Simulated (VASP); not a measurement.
Given:

```
CELL_PARAMETERS angstrom
      3.80402     0.00000     0.00000
      0.00000     3.80402     0.00000
      0.00000     0.00000     3.80402
ATOMIC_POSITIONS crystal
  Pr 0.50000 0.50000 0.50000
  Cd 0.00000 0.00000 0.00000
```

Computed with PBEsol GGA, VASP's PBE PAW potentials (set 64) (plane waves; VASP). Settings: 400 eV cut-off, 11×11×11 Γ-centred mesh, tetrahedra with Blöchl corrections, potentials Pr_3 Cd.

The 4f electrons are frozen in the core of the lanthanide potential, so 4f levels and their magnetism are missing.

Problem. Tabulate the total density of states (states/eV per cell) at widely spaced single energies (eV; zero at the valence-band maximum or, without a gap, the Fermi level).

Solution. 
```tsv
E (eV)	DOS (states/eV)
-9.96	0.00
-9.44	0.00
-8.81	0.13
-8.28	4.74
-7.76	0.00
-7.13	0.00
-6.61	0.00
-6.08	0.09
-5.45	0.22
-4.93	0.34
-4.40	0.54
-3.77	2.47
-3.25	0.37
-2.73	0.08
-2.10	0.27
-1.57	0.92
-1.05	2.13
-0.42	1.26
0.10	3.04
0.63	0.25
1.26	2.20
1.78	2.47
2.31	1.43
2.94	3.07
3.46	1.12
```
The run held only 15 bands, so the highest rows, from about 2 eV up, can lack states of the bands above and come out too low. The rows are single points of a finer curve, not averages over the steps between them, so narrow peaks can be cut or missed and the rows can't be summed to count electrons. The row at -8.28 eV catches only part of the narrow, filled Cd 4d band, which holds far more electrons than the rows there suggest.

Within 2 eV below the Fermi level the largest weight inside VASP's projection spheres is Pr d, then Cd p.

The structure comes from a computed database's PrCd entry (Pm-3m); how it stands against other phases isn't given here. It was relaxed first, which changed the volume by -5 %. The electron count is odd and the run is not spin-polarised, which forces a metal.
